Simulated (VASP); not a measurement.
# TePd (zincblende type) in VASP: further runs

The runs below take TePd (zincblende type) through single point, relaxation of cell and atoms, with PBE.

All numbers are computed with VASP 6.6.1; they aren't measurements. Logs are shortened: lines on timing, memory, paths and dates and some standing lists are left out, and cuts for length are marked.

## (1) The cell of the first run

It takes space group F-43m (No. 216, cubic). Conventional cell: a = 6.051 Å, b = 6.051 Å, c = 6.051 Å, α = 90.00°, β = 90.00°, γ = 90.00°. Within 3.5 Å of Pd (site symmetry -43m) lie 4 Te at 2.62 Å. Within 3.5 Å of Te (site symmetry -43m) lie 4 Pd at 2.62 Å.

## (2) Single point, PBE, non-collinear spin, zero start, spin-orbit coupling

INCAR reads:

```
PREC = Accurate
ENCUT = 500
EDIFF = 1E-6
ISMEAR = -1
SIGMA = 0.08
LREAL = F
LASPH = T
NELM = 200
ALGO = Normal
ISIF = 2
LWAVE = F
LCHARG = T
LNONCOLLINEAR = T
MAGMOM = 0 0 0 0 0 0
LORBIT = 11
LSORBIT = T
GGA_COMPAT = F
LORBMOM = T
LMAXMIX = 4
GGA = PE
LVHAR = T
NBANDS = 28
```

KPOINTS reads:

```
regular mesh
0
Gamma
  11 11 11
```

POSCAR reads:

```
TePd
1.0
    0.0000000000      3.0253959600      3.0253959600
    3.0253959600      0.0000000000      3.0253959600
    3.0253959600      3.0253959600      0.0000000000
Pd Te
1 1
Direct
    0.0000000000      0.0000000000      0.0000000000
    0.2500000000      0.2500000000      0.2500000000
```

Potentials or basis: VASP PAW PBE potentials, release 64 (Pd, Te).

Command:

```console
> cat potpaw_PBE.64/Pd/POTCAR potpaw_PBE.64/Te/POTCAR > POTCAR
> mpirun -np 1 vasp_ncl > vasp.out
```

OUTCAR:

```text
PREC = Accurate
   ENCUT = 500
   EDIFF = 1E-6
   ISMEAR = -1
   LREAL = F
   LASPH = T
   NELM = 200
   ISIF = 2
   LNONCOLLINEAR = T
   LORBIT = 11
   LSORBIT = T
   GGA = PE

 ion  position               nearest neighbor table
   1  0.000  0.000  0.000-   2 2.62   2 2.62   2 2.62   2 2.62
   2  0.250  0.250  0.250-   1 2.62   1 2.62   1 2.62   1 2.62

  LATTYP: Found a face centered cubic cell.
 ALAT       =     6.0507919200

  Lattice vectors:

 A1 = (   0.0000000000,   3.0253959600,   3.0253959600)
 A2 = (   3.0253959600,   0.0000000000,   3.0253959600)
 A3 = (   3.0253959600,   3.0253959600,   0.0000000000)

Analysis of symmetry for initial positions (statically):
=====================================================================
 Subroutine PRICEL returns:
 Original cell was already a primitive cell.

 Routine SETGRP: Setting up the symmetry group for a
 face centered cubic supercell.

 Subroutine GETGRP returns: Found 24 space group operations
 (whereof 24 operations were pure point group operations)
 out of a pool of 48 trial point group operations.

The static configuration has the point symmetry T_d .

Analysis of symmetry for dynamics (positions and initial velocities):
=====================================================================
 Subroutine PRICEL returns:
 Original cell was already a primitive cell.

 Routine SETGRP: Setting up the symmetry group for a
 face centered cubic supercell.

 Subroutine GETGRP returns: Found 24 space group operations
 (whereof 24 operations were pure point group operations)
 out of a pool of 48 trial point group operations.

The dynamic configuration has the point symmetry T_d .

Analysis of structural, dynamic, and magnetic symmetry:
=====================================================================
 Subroutine PRICEL returns:
 Original cell was already a primitive cell.

 Routine SETGRP: Setting up the symmetry group for a
 face centered cubic supercell.

 Subroutine GETGRP returns: Found 24 space group operations
 (whereof 24 operations were pure point group operations)
 out of a pool of 48 trial point group operations.

The overall configuration has the point symmetry T_d .

 Subroutine INISYM returns: Found 24 space group operations
 (whereof 24 operations are pure point group operations),
 and found     1 'primitive' translations

----------------------------------------------------------------------------------------

                                     Primitive cell

  volume of cell :      55.3830

  direct lattice vectors                    reciprocal lattice vectors
     0.000000000  3.025395960  3.025395960    -0.165267623  0.165267623  0.165267623
     3.025395960  0.000000000  3.025395960     0.165267623 -0.165267623  0.165267623
     3.025395960  3.025395960  0.000000000     0.165267623  0.165267623 -0.165267623

  length of vectors
     4.278555998  4.278555998  4.278555998     0.286251920  0.286251920  0.286251920

  position of ions in fractional coordinates (direct lattice)
     0.000000000  0.000000000  0.000000000
     0.250000000  0.250000000  0.250000000

  ion indices of the primitive-cell ions
   primitive index   ion index
                 1           1
                 2           2

----------------------------------------------------------------------------------------

 KPOINTS: regular mesh

Automatic generation of k-mesh.
 Grid dimensions read from file:
 generate k-points for:   11   11   11

 Generating k-lattice:

  Cartesian coordinates                     Fractional coordinates (reciprocal lattice)
    -0.015024329  0.015024329  0.015024329     0.090909091  0.000000000  0.000000000
     0.015024329 -0.015024329  0.015024329     0.000000000  0.090909091  0.000000000
[... 97 lines left out ...]

 number of electron      15.9999999 magnetization       0.0000000     -0.0000000      0.0000000

 number of electron      15.9999999 magnetization      -0.0000000     -0.0000000     -0.0000000

 Free energy of the ion-electron system (eV)
  ---------------------------------------------------
  ext. energy  EPLUGINS =         0.00000000
  ---------------------------------------------------
  free energy    TOTEN  =        -8.83068017 eV

  energy without entropy =       -8.79228085  energy(sigma->0) =       -8.81148051

 E-fermi :   5.4985     XC(G=0):  -9.5704

 val. band max:        5.4641114154   @ k =  -0.4545  -0.1818   0.0000
 cond. band min:       5.5001609782   @ k =   0.3636  -0.2727  -0.0909
 fundamental gap:      0.0360495627
 Fermi energy:         5.4985006036

 k-point     1 :       0.0000    0.0000    0.0000
  band No.  band energies     occupation
      1      -6.5419      1.00000
      2      -6.5419      1.00000
      3       1.1058      1.00000
      4       1.1058      1.00000
      5       1.2442      1.00000
      6       1.2442      1.00000
[... 733 lines left out ...]
     27      15.6529      0.00000
     28      15.6986      0.00000

 [... further k-points ...]

------------------------ aborting loop because EDIFF is reached ----------------------------------------

  FORCE on cell =-STRESS in cart. coord.  units (eV):
  Direction    XX          YY          ZZ          XY          YZ          ZX
  --------------------------------------------------------------------------------------
  -------------------------------------------------------------------------------------
  Total       -0.0167165     -0.0167165     -0.0167165      0.0000000      0.0000000      0.0000000
  in kB       -0.4835910     -0.4835910     -0.4835910      0.0000000      0.0000000      0.0000000
  external PRESSURE =      -0.4835910 kB  Pullay stress =       0.0000000 kB

 VOLUME and BASIS-vectors are now :
 -----------------------------------------------------------------------------
  energy-cutoff  :      500.00
  volume of cell :       55.38
      direct lattice vectors                 reciprocal lattice vectors
     0.000000000  3.025395960  3.025395960    -0.165267623  0.165267623  0.165267623
     3.025395960  0.000000000  3.025395960     0.165267623 -0.165267623  0.165267623
     3.025395960  3.025395960  0.000000000     0.165267623  0.165267623 -0.165267623

 POSITION                                       TOTAL-FORCE (eV/Angst)
 -----------------------------------------------------------------------------------
      0.00000      0.00000      0.00000         0.000000      0.000000      0.000000
      1.51270      1.51270      1.51270         0.000000     -0.000000     -0.000000
 -----------------------------------------------------------------------------------
    total drift:                               -0.000000     -0.000000     -0.000000

  FREE ENERGIE OF THE ION-ELECTRON SYSTEM (eV)
  ---------------------------------------------------
  free  energy   TOTEN  =        -8.8306801655 eV

  energy  without entropy=       -8.7922808507  energy(sigma->0) =       -8.81148051

 orbital moment (x)

 # of ion     p       d       tot
 ----------------------------------------
  1         0.000  -0.000  -0.000
  2         0.000  -0.000   0.000
 ----------------------------------------
            0.000  -0.000  -0.000

 orbital moment (y)

 # of ion     p       d       tot
 ----------------------------------------
  1         0.000   0.000   0.000
  2         0.000   0.000   0.000
 ----------------------------------------
            0.000   0.000   0.000

 orbital moment (z)

 # of ion     p       d       tot
 ----------------------------------------
  1         0.000   0.000   0.000
  2         0.000   0.000   0.000
 ----------------------------------------
            0.000   0.000   0.000

 Spin-Orbit-Coupling matrix elements

 Ion:    1  E_soc:     -0.0608027
 l=   1
     0.0000000    -0.0023618    -0.0023618
    -0.0023618     0.0000000    -0.0023618
    -0.0023618    -0.0023618     0.0000000
 l=   2
     0.0000000    -0.0011998     0.0000000    -0.0011998    -0.0065721
    -0.0011998     0.0000000    -0.0049291    -0.0011998    -0.0016430
     0.0000000    -0.0049291     0.0000000    -0.0049291     0.0000000
    -0.0011998    -0.0011998    -0.0049291     0.0000000    -0.0016430
    -0.0065721    -0.0016430     0.0000000    -0.0016430     0.0000000
 l=   3
     0.0000000     0.0000000     0.0000000     0.0000000     0.0000000     0.0000000     0.0000000
     0.0000000     0.0000000     0.0000000     0.0000000     0.0000000     0.0000000     0.0000000
     0.0000000     0.0000000     0.0000000     0.0000000     0.0000000     0.0000000     0.0000000
     0.0000000     0.0000000     0.0000000     0.0000000     0.0000000     0.0000000     0.0000000
     0.0000000     0.0000000     0.0000000     0.0000000     0.0000000     0.0000000     0.0000000
     0.0000000     0.0000000     0.0000000     0.0000000     0.0000000     0.0000000     0.0000000
     0.0000000     0.0000000     0.0000000     0.0000000     0.0000000     0.0000000     0.0000000

 Ion:    2  E_soc:     -0.2082197
 l=   1
     0.0000000    -0.0344147    -0.0344147
    -0.0344147     0.0000000    -0.0344147
    -0.0344147    -0.0344147     0.0000000
 l=   2
     0.0000000    -0.0000958     0.0000000    -0.0000958    -0.0001929
    -0.0000958     0.0000000    -0.0001447    -0.0000958    -0.0000482
     0.0000000    -0.0001447     0.0000000    -0.0001447     0.0000000
    -0.0000958    -0.0000958    -0.0001447     0.0000000    -0.0000482
    -0.0001929    -0.0000482     0.0000000    -0.0000482     0.0000000
 l=   3
     0.0000000     0.0000000     0.0000000     0.0000000     0.0000000     0.0000000     0.0000000
     0.0000000     0.0000000     0.0000000     0.0000000     0.0000000     0.0000000     0.0000000
     0.0000000     0.0000000     0.0000000     0.0000000     0.0000000     0.0000000     0.0000000
     0.0000000     0.0000000     0.0000000     0.0000000     0.0000000     0.0000000     0.0000000
     0.0000000     0.0000000     0.0000000     0.0000000     0.0000000     0.0000000     0.0000000
     0.0000000     0.0000000     0.0000000     0.0000000     0.0000000     0.0000000     0.0000000
     0.0000000     0.0000000     0.0000000     0.0000000     0.0000000     0.0000000     0.0000000

 total charge

# of ion       s       p       d       tot
------------------------------------------
    1        0.477   0.428   8.565   9.470
    2        1.368   1.889   0.077   3.334
--------------------------------------------------
tot          1.845   2.317   8.642  12.804

 magnetization (x)

# of ion       s       p       d       tot
------------------------------------------
    1        0.000  -0.000   0.000   0.000
    2        0.000  -0.000   0.000   0.000
--------------------------------------------------
tot          0.000  -0.000   0.000   0.000

 magnetization (y)

# of ion       s       p       d       tot
------------------------------------------
    1        0.000  -0.000   0.000   0.000
    2       -0.000   0.000   0.000   0.000
--------------------------------------------------
tot          0.000  -0.000   0.000   0.000

 magnetization (z)

# of ion       s       p       d       tot
------------------------------------------
    1        0.000  -0.000   0.000   0.000
    2        0.000  -0.000  -0.000  -0.000
--------------------------------------------------
tot          0.000  -0.000   0.000   0.000
```

It took 4.3 min on 1 thread of Intel Xeon (Emerald Rapids), shared host; peak memory 0.42 GiB.

Results:

```
Free energy                                           : -8.8307 eV
Pressure                                              : 0.0 GPa
Net moment                                            : 0.00 μB per cell
Valence electrons inside the program's atomic spheres : Pd 9.47; Te 3.33
```

Moments on the atoms (μB; x, y, z):
```
Pd  0.00 0.00 0.00
Te  0.00 0.00 0.00
```

(Continued in part 2 of 3.)
